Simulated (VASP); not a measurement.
Method: LDA (Ceperley-Alder, Perdew-Zunger), VASP's LDA PAW potentials (set 64) (plane waves; VASP).

VASP input:

**KPOINTS**
```
Regular mesh
0
Gamma
 8 8 8
0 0 0
```

**INCAR**
```
ALGO=Normal   ! blocked Davidson
PSTRESS=50
LASPH=.TRUE.   ! aspherical one-centre terms
LWAVE=.FALSE.
EDIFFG=-0.02   ! ionic stop
LMAXMIX=4
NELM=100
ISMEAR=1
PREC=Accurate
LCHARG=.FALSE.
LREAL=.FALSE.
ISIF=3   ! ions, shape and volume
IBRION=2
SIGMA=0.1   ! width (eV)
EDIFF=1E-6   ! SCF stop (eV)
SYSTEM=Mg2Sn
ENCUT=500   ! plane-wave cut-off (eV)
NSW=40   ! most ionic steps
```

### POSCAR
```
Mg2Sn
1.0
  0.0000000000   3.3253102027   3.3253102027
  3.3253102027   0.0000000000   3.3253102027
  3.3253102027   3.3253102027   0.0000000000
Mg Sn
2 1
Cartesian
  1.6626551013   1.6626551013   1.6626551013
  4.9879653041   4.9879653041   4.9879653041
  0.0000000000   0.0000000000   0.0000000000
```

POTCAR, in this order: Mg Sn_d (LDA.64 set). Program: vasp_std.

The run wrote:

OSZICAR:
```
       N       E                     dE             d eps       ncg     rms          rms(c)
DAV:   1     0.893050705851E+02    0.89305E+02   -0.85220E+03   759   0.144E+03
DAV:   2    -0.203796727431E+01   -0.91343E+02   -0.88970E+02   769   0.313E+02
DAV:   3    -0.911334474105E+01   -0.70754E+01   -0.70158E+01   939   0.850E+01
DAV:   4    -0.930646176726E+01   -0.19312E+00   -0.19305E+00   896   0.155E+01
DAV:   5    -0.931367796284E+01   -0.72162E-02   -0.72161E-02  1045   0.270E+00    0.348E+00
DAV:   6    -0.901848304218E+01    0.29519E+00   -0.31660E-01   899   0.243E+00    0.190E+00
DAV:   7    -0.893426023426E+01    0.84223E-01   -0.24054E-01   934   0.321E+00    0.447E-01
DAV:   8    -0.893315524896E+01    0.11050E-02   -0.14726E-02   909   0.159E+00    0.168E-01
DAV:   9    -0.893303411187E+01    0.12114E-03   -0.11258E-03   929   0.471E-01    0.348E-02
DAV:  10    -0.893300218968E+01    0.31922E-04   -0.11025E-04   911   0.658E-02    0.133E-02
DAV:  11    -0.893300326526E+01   -0.10756E-05   -0.19635E-05   939   0.449E-02    0.839E-03
DAV:  12    -0.893300281791E+01    0.44735E-06   -0.96546E-07   544   0.138E-02
   1 F= -.66379858E+01 E0= -.66382026E+01  d E =-.663799E+01
       N       E                     dE             d eps       ncg     rms          rms(c)
DAV:   1    -0.110412930642E+02   -0.21083E+01   -0.40105E+01   944   0.963E+01    0.812E+00
DAV:   2    -0.912009307943E+01    0.19212E+01   -0.43385E+00   899   0.383E+01    0.319E+00
DAV:   3    -0.881580909368E+01    0.30428E+00   -0.61295E-01   929   0.131E+01    0.797E-01
DAV:   4    -0.878687370725E+01    0.28935E-01   -0.31941E-02  1036   0.140E+00    0.165E-01
DAV:   5    -0.878488059219E+01    0.19931E-02   -0.98047E-04   854   0.426E-01    0.822E-02
DAV:   6    -0.878398405079E+01    0.89654E-03   -0.54884E-04  1123   0.214E-01    0.252E-02
DAV:   7    -0.878398166386E+01    0.23869E-05   -0.16960E-05   974   0.637E-02    0.396E-03
DAV:   8    -0.878398159261E+01    0.71251E-07   -0.41140E-07   485   0.997E-03
   2 F= -.67332098E+01 E0= -.67332936E+01  d E =-.952240E-01
       N       E                     dE             d eps       ncg     rms          rms(c)
DAV:   1    -0.894359667148E+01   -0.15962E+00   -0.20844E+00   934   0.260E+01    0.163E+00
DAV:   2    -0.886099902315E+01    0.82598E-01   -0.15562E-01   904   0.686E+00    0.715E-01
DAV:   3    -0.884458870416E+01    0.16410E-01   -0.43288E-02   949   0.345E+00    0.142E-01
DAV:   4    -0.884346150396E+01    0.11272E-02   -0.19395E-03   863   0.473E-01    0.442E-02
DAV:   5    -0.884331821645E+01    0.14329E-03   -0.11823E-04  1124   0.113E-01    0.165E-02
DAV:   6    -0.884327872145E+01    0.39495E-04   -0.46846E-05   924   0.116E-01    0.588E-03
DAV:   7    -0.884327725896E+01    0.14625E-05   -0.17134E-06   697   0.150E-02    0.294E-03
DAV:   8    -0.884327721136E+01    0.47594E-07   -0.89748E-08   422   0.382E-03
   3 F= -.67420144E+01 E0= -.67420607E+01  d E =-.104029E+00
```

File OUTCAR:
```
------------------------ aborting loop because EDIFF is reached ----------------------------------------
  FORCE on cell =-STRESS in cart. coord.  units (eV):
  Direction    XX          YY          ZZ          XY          YZ          ZX
  --------------------------------------------------------------------------------------
  Total        2.1140291      2.1140291      2.1140291     -0.0000000      0.0000000     -0.0000000
  in kB       50.3037755     50.3037755     50.3037755     -0.0000000      0.0000000     -0.0000000
  external PRESSURE =       0.3037755 kB  Pullay stress =      50.0000000 kB
  volume of cell :       67.33
      direct lattice vectors                 reciprocal lattice vectors
     0.000000000  3.228967341  3.228967341    -0.154848268  0.154848268  0.154848268
     3.228967341  0.000000000  3.228967341     0.154848268 -0.154848268  0.154848268
     3.228967341  3.228967341  0.000000000     0.154848268  0.154848268 -0.154848268
  FREE ENERGIE OF THE ION-ELECTRON SYSTEM (eV)
  ---------------------------------------------------
  free  energy   TOTEN  =        -8.8432772114 eV

  energy  without entropy=       -8.8434162492  energy(sigma->0) =       -8.84332356
  enthalpy is  TOTEN    =        -6.7420143980 eV   P V=        2.1012628134

 reached required accuracy - stopping structural energy minimisation
```
(Selected blocks of OUTCAR.)

CONTCAR:
```
Mg2Sn
   1.00000000000000
     0.0000000000000000    3.2289673407354491    3.2289673407354491
     3.2289673407354491    0.0000000000000000    3.2289673407354491
     3.2289673407354491    3.2289673407354491    0.0000000000000000
  Mg              Sn
     2     1
Direct
     0.2500000000000000    0.2500000000000000    0.2500000000000000
     0.7500000000000000    0.7500000000000000    0.7500000000000000
     0.0000000000000000    0.0000000000000000    0.0000000000000000
```

### OUTCAR
```
 val. band max:        4.9577420983   @ k =  -0.1250   0.1250   0.0000

 cond. band min:       5.1131390788   @ k =   0.0000   0.0000   0.0000


 Fermi energy:         5.1060286868

 k-point     1 :       0.0000    0.0000    0.0000
  band No.  band energies     occupation
      1     -15.8610      2.00000
      2     -15.8610      2.00000
      3     -15.8610      2.00000
      4     -15.8040      2.00000
      5     -15.8040      2.00000
      6      -4.6854      2.00000
      7       5.1131      0.87999
      8       5.1131      0.87999
      9       5.1131      0.87999
     10       7.2309      0.00000
     11       7.4957      0.00000
     12       7.4957      0.00000
     13       7.4957      0.00000

 k-point     2 :       0.1250    0.0000    0.0000
  band No.  band energies     occupation
      1     -15.8608      2.00000
      2     -15.8601      2.00000
      3     -15.8601      2.00000
      4     -15.8039      2.00000
      5     -15.8039      2.00000
      6      -4.5406      2.00000
      7       3.7837      2.00000
      8       4.9077      2.01685
      9       4.9077      2.01685
     10       7.0922     -0.00000
     11       7.8135      0.00000
     12       7.8135      0.00000
     13       8.6111      0.00000

 k-point     3 :       0.2500    0.0000    0.0000
  band No.  band energies     occupation
      1     -15.8605      2.00000
      2     -15.8580      2.00000
      3     -15.8580      2.00000
      4     -15.8036      2.00000
      5     -15.8036      2.00000
      6      -4.1264      2.00000
      7       1.9600      2.00000
      8       4.5539      2.00000
      9       4.5539      2.00000
     10       6.6429     -0.00000
     11       7.9728      0.00000
     12       7.9728      0.00000
     13       9.9123      0.00000

 k-point     4 :       0.3750    0.0000    0.0000
  band No.  band energies     occupation
      1     -15.8602      2.00000
      2     -15.8561      2.00000
      3     -15.8561      2.00000
...
```

Energy and stress use the plane-wave basis of the starting cell. Unless said otherwise, spin-orbit coupling is left out, though it shifts the bands of the heavy elements here.

The compound is Mg2Sn in the antifluorite structure. This run relaxes it under an external pressure of 5 GPa. Symmetry was kept, so distortions that lower it aren't found.
